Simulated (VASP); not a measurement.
# BiRu: structure and properties in VASP, part 2 of 4

Aim: relax BiRu, then compute properties on the relaxed cell. The cell is invented: it takes the structure of COD entry 1538201, LuPd (space group 221 there), with all of its atoms replaced by other elements, volume scaled by an estimate. It may not be a known or stable phase.

VASP 6.6.1; PBE with D3; plane waves and PAW (Bi_d, Ru_pv); invented cell.

Still holding for the runs below: This run has no spin polarisation. Its electron count is odd, so without a moment it is a metal by construction. The k-mesh is coarse for a metal.

So far. Step 2 (Rough relaxation of the start cell): It ends with forces that vanish by symmetry and a pressure of -0.16 GPa. The relaxed cell has a = 3.351 Å (conventional setting).

**3. Full relaxation (PBE + D3)**

Properties are meant for the cell that this level of theory prefers, so cell and atoms are relaxed first (ISIF = 3) until forces and stress are small; EDIFFG sets the threshold.

Contents of INCAR:

```
SYSTEM = BiRu
PREC = Accurate
ENCUT = 400
EDIFF = 1E-06
NELM = 100
ISMEAR = 0
SIGMA = 0.05
LREAL = .FALSE.
ALGO = Normal
GGA = PE
IVDW = 11
NBANDS = 20
LORBIT = 11
LWAVE = .FALSE.
LCHARG = .FALSE.
IBRION = 2
NSW = 60
ISIF = 3
EDIFFG = -0.01
```

Contents of POSCAR:

```
BiRu
1.0
    3.3512184691      0.0000000000      0.0000000000
    0.0000000000      3.3512184691      0.0000000000
    0.0000000000      0.0000000000      3.3512184691
Bi Ru
1 1
Direct
    0.0000000000      0.0000000000      0.0000000000
    0.5000000000      0.5000000000      0.5000000000
```

Contents of KPOINTS:

```
Automatic mesh
0
Gamma
8 8 8
0 0 0
```

PAW data sets: Bi_d and Ru_pv (PBE family, release 64).

Run with:

```bash
mpirun -np 1 vasp_std
```

The program printed:

```text
[... set-up lines as in an earlier step ...]
 entering main loop
       N       E                     dE             d eps       ncg     rms          rms(c)
DAV:   1     0.268637674692E+03    0.26864E+03   -0.14026E+04  1464   0.152E+03
DAV:   2     0.255676408698E+01   -0.26608E+03   -0.25856E+03  1436   0.443E+02
DAV:   3    -0.118223929049E+02   -0.14379E+02   -0.14096E+02  1584   0.111E+02
DAV:   4    -0.121956719477E+02   -0.37328E+00   -0.37259E+00  1612   0.181E+01
DAV:   5    -0.122119843362E+02   -0.16312E-01   -0.16311E-01  1904   0.372E+00    0.678E+00
DAV:   6    -0.120797417374E+02    0.13224E+00   -0.96607E-01  1500   0.776E+00    0.272E+00
DAV:   7    -0.120341621667E+02    0.45580E-01   -0.28684E-01  1692   0.419E+00    0.225E+00
DAV:   8    -0.120195658884E+02    0.14596E-01   -0.68781E-02  1556   0.251E+00    0.249E-01
DAV:   9    -0.120188679975E+02    0.69789E-03   -0.30561E-03  1716   0.735E-01    0.336E-02
DAV:  10    -0.120188722892E+02   -0.42917E-05   -0.57505E-05  1800   0.662E-02    0.205E-02
DAV:  11    -0.120188742433E+02   -0.19541E-05   -0.54669E-06  1700   0.263E-02    0.286E-03
DAV:  12    -0.120188741783E+02    0.64978E-07   -0.19600E-07   856   0.531E-03
   1 F= -.12907985E+02 E0= -.12904969E+02  d E =-.129080E+02
 curvature:   0.00 expect dE= 0.000E+00 dE for cont linesearch  0.000E+00
 trial: gam= 0.00000 g(F)=  0.000E+00 g(S)=  0.503E-02 ort = 0.000E+00 (trialstep = 0.100E+01)
 search vector abs. value=  0.503E-02
 bond charge predicted
       N       E                     dE             d eps       ncg     rms          rms(c)
DAV:   1    -0.122357481742E+02   -0.21687E+00   -0.36617E+00  1608   0.267E+01    0.315E+00
DAV:   2    -0.121058403320E+02    0.12991E+00   -0.15880E+00  1452   0.981E+00    0.162E+00
DAV:   3    -0.120412540727E+02    0.64586E-01   -0.25769E-01  1624   0.429E+00    0.455E-01
DAV:   4    -0.120370898726E+02    0.41642E-02   -0.27972E-02  1820   0.213E+00    0.105E-01
DAV:   5    -0.120371532692E+02   -0.63397E-04   -0.71703E-04  1528   0.283E-01    0.652E-02
DAV:   6    -0.120371609566E+02   -0.76874E-05   -0.26241E-04  1664   0.114E-01    0.970E-03
DAV:   7    -0.120371624275E+02   -0.14709E-05   -0.21451E-05  1708   0.415E-02    0.929E-03
DAV:   8    -0.120371612560E+02    0.11715E-05   -0.56491E-06  1280   0.163E-02    0.149E-03
DAV:   9    -0.120371611833E+02    0.72639E-07   -0.26730E-07   768   0.414E-03
   2 F= -.12906626E+02 E0= -.12903582E+02  d E =0.135885E-02
 trial-energy change:    0.001359  1 .order    0.001337   -0.005026    0.007700
 step:   0.3925(harm=  0.3949)  dis= 0.00000  next Energy=   -12.908970 (dE=-0.985E-03)
 bond charge predicted
       N       E                     dE             d eps       ncg     rms          rms(c)
DAV:   1    -0.120995718226E+02   -0.62411E-01   -0.13221E+00  1600   0.157E+01    0.197E+00
DAV:   2    -0.120518488714E+02    0.47723E-01   -0.52679E-01  1452   0.584E+00    0.100E+00
DAV:   3    -0.120293167781E+02    0.22532E-01   -0.10018E-01  1632   0.264E+00    0.280E-01
DAV:   4    -0.120276191685E+02    0.16976E-02   -0.11348E-02  1820   0.132E+00    0.971E-02
DAV:   5    -0.120276278919E+02   -0.87234E-05   -0.36556E-04  1456   0.170E-01    0.319E-02
DAV:   6    -0.120276582070E+02   -0.30315E-04   -0.50787E-05  1636   0.496E-02    0.538E-03
DAV:   7    -0.120276579995E+02    0.20748E-06   -0.44264E-06  1728   0.209E-02
   3 F= -.12908988E+02 E0= -.12905970E+02  d E =-.100267E-02
 curvature:  -0.20 expect dE=-0.513E-07 dE for cont linesearch -0.513E-07
 trial: gam= 0.00000 g(F)=  0.704E-64 g(S)=  0.260E-06 ort =-0.361E-04 (trialstep = 0.878E+00)
 search vector abs. value=  0.260E-06
 reached required accuracy - stopping structural energy minimisation
```

Wall time 46 s (1 MPI rank of AMD EPYC 7R43, shared host); peak memory 0.12 GiB.

Parts of OUTCAR (step 3):

```text
  LATTYP: Found a simple cubic cell.
 ALAT       =     3.3512184691

The static configuration has the point symmetry O_h .

 Found     35 irreducible k-points:

   k-points           NKPTS =     35   k-points in BZ     NKDIM =     35   number of bands    NBANDS=     20

   dimension x,y,z NGX =    24 NGY =   24 NGZ =   24
   dimension x,y,z NGXF=    48 NGYF=   48 NGZF=   48

   ENCUT  =  400.0 eV  29.40 Ry    5.42 a.u.   5.46  5.46  5.46*2*pi/ulx,y,z

   NELECT =      29.0000    total number of electrons

 Edisp (eV)   -0.86947

 E-fermi :  11.6604

 k-point     1 :       0.0000    0.0000    0.0000
  band No.  band energies     occupation
    ...
     10       8.5990      2.00000
     11       8.5990      2.00000
     12      10.8391      2.00000
     13      10.8391      2.00000
     14      10.8391      2.00000
     15      12.8212      0.00000
     16      12.8212      0.00000
     17      12.8212      0.00000
     18      15.9715      0.00000
     19      21.1031      0.00000
    ...

 k-point     2 :       0.1250    0.0000    0.0000
  band No.  band energies     occupation
    ...
     11       8.6225      2.00000
     12      10.3412      2.00000
     13      10.3412      2.00000
     14      10.8284      2.00000
     15      11.6280      1.63999
     16      13.5779      0.00000
     17      13.5779      0.00000
     18      17.1273      0.00000
     19      20.7661      0.00000
     20      21.8798      0.00000

 Edisp (eV)   -0.88133

  Total      -0.00190    -0.00190    -0.00190    -0.00000     0.00000    -0.00000
  in kB      -0.08008    -0.08008    -0.08008    -0.00000     0.00000    -0.00000
  external pressure =       -0.08 kB  Pullay stress =        0.00 kB

  energy-cutoff  :      400.00
  volume of cell :       37.92
      direct lattice vectors                 reciprocal lattice vectors
     3.359579717  0.000000000 -0.000000000     0.297656280 -0.000000000 -0.000000000
     0.000000000  3.359579717 -0.000000000    -0.000000000  0.297656280 -0.000000000
     0.000000000  0.000000000  3.359579717     0.000000000  0.000000000  0.297656280

 POSITION                                       TOTAL-FORCE (eV/Angst)
 -----------------------------------------------------------------------------------
      0.00000      0.00000      0.00000        -0.000000     -0.000000      0.000000
      1.67979      1.67979      1.67979         0.000000      0.000000      0.000000
 -----------------------------------------------------------------------------------
    total drift:                                0.000000      0.000000     -0.000000

  FREE ENERGIE OF THE ION-ELECTRON SYSTEM (eV)
  ---------------------------------------------------
  free  energy   TOTEN  =       -12.9089880059 eV

  energy  without entropy=      -12.9029523974  energy(sigma->0) =      -12.90597020

 total charge
# of ion       s       p       d       tot
------------------------------------------
    1        1.490   1.410  10.004  12.904
    2        0.247   6.142   6.187  12.576
--------------------------------------------------
tot          1.738   7.552  16.191  25.480

[... 2 parts as in an earlier step ...]

[... 7 further parts left out ...]
```

CONTCAR:

```
BiRu
   1.00000000000000
     3.3595797167095558    0.0000000000000000   -0.0000000000000000
     0.0000000000000000    3.3595797167095558   -0.0000000000000000
     0.0000000000000000    0.0000000000000000    3.3595797167095558
  Bi              Ru
     1     1
Direct
     0.0000000000000000    0.0000000000000000    0.0000000000000000
     0.5000000000000000    0.5000000000000000    0.5000000000000000
```

The steps of the relaxation:

| step | energy less that of the first step (eV) | largest force (eV/Å) | pressure (GPa) | volume (Å³) |
| --- | --- | --- | --- | --- |
| 1 | 0.0000 | 0.0000 | 1.12 | 37.64 |
| 2 | 0.0014 | 0.0000 | -1.69 | 38.36 |
| 3 | -0.0010 | 0.0000 | -0.01 | 37.92 |

| conventional cell, symmetrised | before | after | change |
| --- | --- | --- | --- |
| a (Å) | 3.351 | 3.360 | +0.2 % |
| b (Å) | 3.351 | 3.360 | +0.2 % |
| c (Å) | 3.351 | 3.360 | +0.2 % |
| volume (Å³/atom) | 18.82 | 18.96 | +0.8 % |

The relaxed structure:

```xyz
2
Lattice="3.3596 0.0000 0.0000 0.0000 3.3596 0.0000 0.0000 0.0000 3.3596" Properties=species:S:1:pos:R:3 pbc="T T T"
Bi    0.0000    0.0000    0.0000
Ru    1.6798    1.6798    1.6798
```

Numbers from this step:

```yaml
irreducible_k_points: 35
fermi_energy: 11.66 eV
pressure: -0.008008 GPa
scf_cycles_over_all_ionic_steps: 28
```

It ends with forces that vanish by symmetry and a pressure of -0.01 GPa.

**4. Density, ELF and potential (PBE + D3)**

A single point on the relaxed cell gives a clean self-consistent state, with density, ELF and potential written out.

INCAR, as its differences from that of step 3:

```diff
@@ -14,6 +14,5 @@
 LWAVE = .FALSE.
-LCHARG = .FALSE.
-IBRION = 2
-NSW = 60
-ISIF = 3
-EDIFFG = -0.01
+LCHARG = .TRUE.
+ISIF = 2
+LELF = .TRUE.
+LVHAR = .TRUE.
```

Contents of POSCAR:

```
BiRu
1.0
    3.3595797167      0.0000000000      0.0000000000
    0.0000000000      3.3595797167      0.0000000000
    0.0000000000      0.0000000000      3.3595797167
Bi Ru
1 1
Direct
    0.0000000000      0.0000000000      0.0000000000
    0.5000000000      0.5000000000      0.5000000000
```

KPOINTS is that of step 3.

Run with:

```bash
mpirun -np 1 vasp_std
```

The program printed:

```text
[... set-up lines as in an earlier step ...]
 entering main loop
       N       E                     dE             d eps       ncg     rms          rms(c)
DAV:   1     0.266753603021E+03    0.26675E+03   -0.14210E+04  1432   0.152E+03
DAV:   2     0.170878706841E+01   -0.26504E+03   -0.25839E+03  1456   0.437E+02
DAV:   3    -0.118569304306E+02   -0.13566E+02   -0.13317E+02  1616   0.109E+02
DAV:   4    -0.122062690455E+02   -0.34934E+00   -0.34896E+00  1612   0.176E+01
DAV:   5    -0.122213427916E+02   -0.15074E-01   -0.15072E-01  1956   0.346E+00    0.664E+00
DAV:   6    -0.120897326865E+02    0.13161E+00   -0.98146E-01  1520   0.778E+00    0.265E+00
DAV:   7    -0.120431515136E+02    0.46581E-01   -0.28639E-01  1688   0.416E+00    0.219E+00
DAV:   8    -0.120289763506E+02    0.14175E-01   -0.67344E-02  1564   0.249E+00    0.245E-01
DAV:   9    -0.120282889563E+02    0.68739E-03   -0.29391E-03  1704   0.725E-01    0.325E-02
DAV:  10    -0.120282950858E+02   -0.61295E-05   -0.51048E-05  1784   0.636E-02    0.199E-02
DAV:  11    -0.120282972515E+02   -0.21657E-05   -0.51230E-06  1648   0.252E-02    0.273E-03
DAV:  12    -0.120282972559E+02   -0.43983E-08   -0.33119E-07   872   0.749E-03
   1 F= -.12909627E+02 E0= -.12906608E+02  d E =-.603808E-02
```

Run time: 16 s. Hardware: 1 MPI rank; peak memory 0.12 GiB.

From OUTCAR (step 4):

```text
  LATTYP: Found a simple cubic cell.
 ALAT       =     3.3595797167

The static configuration has the point symmetry O_h .

 Found     35 irreducible k-points:

   ENCUT  =  400.0 eV  29.40 Ry    5.42 a.u.   5.48  5.48  5.48*2*pi/ulx,y,z

   NELECT =      29.0000    total number of electrons

 E-fermi :  11.6601

 k-point     1 :       0.0000    0.0000    0.0000
  band No.  band energies     occupation
    ...
     10       8.5986      2.00000
     11       8.5986      2.00000
     12      10.8386      2.00000
     13      10.8386      2.00000
     14      10.8386      2.00000
     15      12.8213      0.00000
     16      12.8213      0.00000
     17      12.8213      0.00000
     18      15.9716      0.00000
     19      21.1027      0.00000
    ...

 k-point     2 :       0.1250    0.0000    0.0000
  band No.  band energies     occupation
    ...
     11       8.6222      2.00000
     12      10.3409      2.00000
     13      10.3409      2.00000
     14      10.8280      2.00000
     15      11.6281      1.63478
     16      13.5779      0.00000
     17      13.5779      0.00000
     18      17.1274      0.00000
     19      20.7661      0.00000
     20      21.8798      0.00000

 Edisp (eV)   -0.88133

  Total      -0.00218    -0.00218    -0.00218     0.00000     0.00000    -0.00000
  in kB      -0.09205    -0.09205    -0.09205     0.00000     0.00000    -0.00000
  external pressure =       -0.09 kB  Pullay stress =        0.00 kB

  energy-cutoff  :      400.00
  volume of cell :       37.92
      direct lattice vectors                 reciprocal lattice vectors
     3.359579717  0.000000000  0.000000000     0.297656280  0.000000000  0.000000000
     0.000000000  3.359579717  0.000000000     0.000000000  0.297656280  0.000000000
     0.000000000  0.000000000  3.359579717     0.000000000  0.000000000  0.297656280

 POSITION                                       TOTAL-FORCE (eV/Angst)
 -----------------------------------------------------------------------------------
      0.00000      0.00000      0.00000         0.000000      0.000000      0.000000
      1.67979      1.67979      1.67979         0.000000      0.000000      0.000000
 -----------------------------------------------------------------------------------
    total drift:                                0.000000      0.000000     -0.000000

  FREE ENERGIE OF THE ION-ELECTRON SYSTEM (eV)
  ---------------------------------------------------
  free  energy   TOTEN  =       -12.9096272624 eV

  energy  without entropy=      -12.9035891806  energy(sigma->0) =      -12.90660822

 total charge
# of ion       s       p       d       tot
------------------------------------------
    1        1.490   1.409  10.004  12.904
    2        0.247   6.142   6.187  12.576
--------------------------------------------------
tot          1.737   7.552  16.191  25.480

[... 4 parts as in an earlier step ...]

[... 6 further parts left out ...]
```

This step gave:

```yaml
scf_cycles: 12
pressure: -0.009205 GPa
```

Valence electrons inside each PAW sphere by angular momentum. Sphere charges, by row:

| atom | s (e) | p (e) | d (e) | tot (e) |
| --- | --- | --- | --- | --- |
| Bi1 | 1.49 | 1.409 | 10 | 12.9 |
| Ru2 | 0.247 | 6.142 | 6.187 | 12.58 |

Valence density in the ac plane at fractional y = 0.000, with atoms of Bi within 0.2 Å of it. It is the smooth field of the valence electrons, not physical close to the nuclei.

Ten even steps from '_' (0 e/Å³) to '@' (11 e/Å³):
```
%%##++::..________________..::++##
**++--::____________________::--++
--::::..____________________..::::
....____________________________..
__________________________________
__________________________________
__________________________________
__________________________________
__________________________________
__________________________________
__________________________________
__________________________________
....____________________________..
--::::..____________________..::::
**++--::____________________::--++
%%##++::..________________..::++##
@@%%**--..________________..--**%%
```
Columns run along a (3.4 Å), rows up along c (3.4 Å). Atoms in or near the plane, at fractional coordinates: Bi at (0.00, 0.00).

ELF in the ac plane at fractional y = 0.000, with atoms of Bi within 0.2 Å of it. It is the smooth field of the valence electrons, not physical close to the nuclei.

Ten even steps from '_' (0.17) to '@' (0.78):
```
::____--++++::..____..::++++--____
____::==**==::..____..::==**==::__
::--==**++--::..____..::--++**==--
++++**++==::::........::::==++**++
++++==--::::::........::::::--==++
::::::::::::::........::::::::::::
..................................
________........::::........______
________........::::........______
..................................
::::::::::::::........::::::::::::
++++==--::::::........::::::--==++
++++**++==::::........::::==++**++
::--==**++--::..____..::--++**==--
____::==**==::..____..::==**==::__
::____--++++::..____..::++++--____
@@::__::++++::..____..::++++::__::
```
Columns run along a (3.4 Å), rows up along c (3.4 Å). Atoms in or near the plane, at fractional coordinates: Bi at (0.00, 0.00).

Electrostatic potential energy in the ac plane at fractional y = 0.000, with atoms of Bi within 0.2 Å of it. With pseudopotentials it is smooth inside the atoms' cores, unlike the true potential.

Values in eV, 14 rows by 14 columns, each cell a mean:
```
-100  -96  -80  -52  -21   -4   -1    0   -2   -6  -26  -57  -84  -98
 -90  -82  -63  -38  -13   -3   -1    0   -1   -4  -17  -42  -67  -84
 -62  -55  -39  -20   -6   -2    0    1    0   -2   -8  -23  -42  -57
 -29  -25  -15   -7   -2    0    1    1    1    0   -3   -8  -17  -26
  -7   -6   -4   -2    0    1    2    2    1    1    0   -2   -4   -6
  -2   -2   -1    0    1    2    2    2    2    1    1    0   -1   -2
  -1    0    0    1    1    2    2    2    2    2    1    1    0    0
  -2   -1   -1    1    1    2    2    2    2    2    1    0   -1   -1
  -5   -4   -3   -1    0    1    2    2    2    1    0   -2   -3   -4
 -24  -19  -12   -5   -2    0    1    1    1    0   -2   -6  -13  -21
 -57  -50  -35  -17   -5   -1    1    1    0   -2   -7  -20  -38  -52
 -86  -78  -60  -35  -12   -3   -1    0   -1   -4  -15  -39  -63  -80
 -99  -95  -78  -50  -19   -4   -1    0   -2   -6  -25  -55  -82  -96
-100  -99  -86  -57  -24   -5   -2   -1   -2   -7  -29  -62  -90 -100
```
Columns run along a (3.4 Å; values clipped at the 3rd and 97th percentile), rows up along c (3.4 Å). Atoms in or near the plane, at fractional coordinates: Bi at (0.00, 0.00).

In this run the pressure is -0.01 GPa, small enough to go on.

(Part 2 of 4 ends here.)

[Lines on the potential files, build, host, timing and source positions are cut from VASP's logs without a mark.]

[Logs are printed without paths, hosts, clocks, repeated set-up lines and the standing remarks that a program may print on its own settings, such as how far it seeks lower states.]

[Hosts, paths, dates, database ids (printed as entryN), source tags and the programs' standing remarks are cut or masked in the printed files.]

[A measured line is paired with the nearest computed mode of its activity, which favours agreement.]

[In band tables of VASP the shares of atoms and orbitals are scaled to a sum of 1 inside the atoms' spheres.]
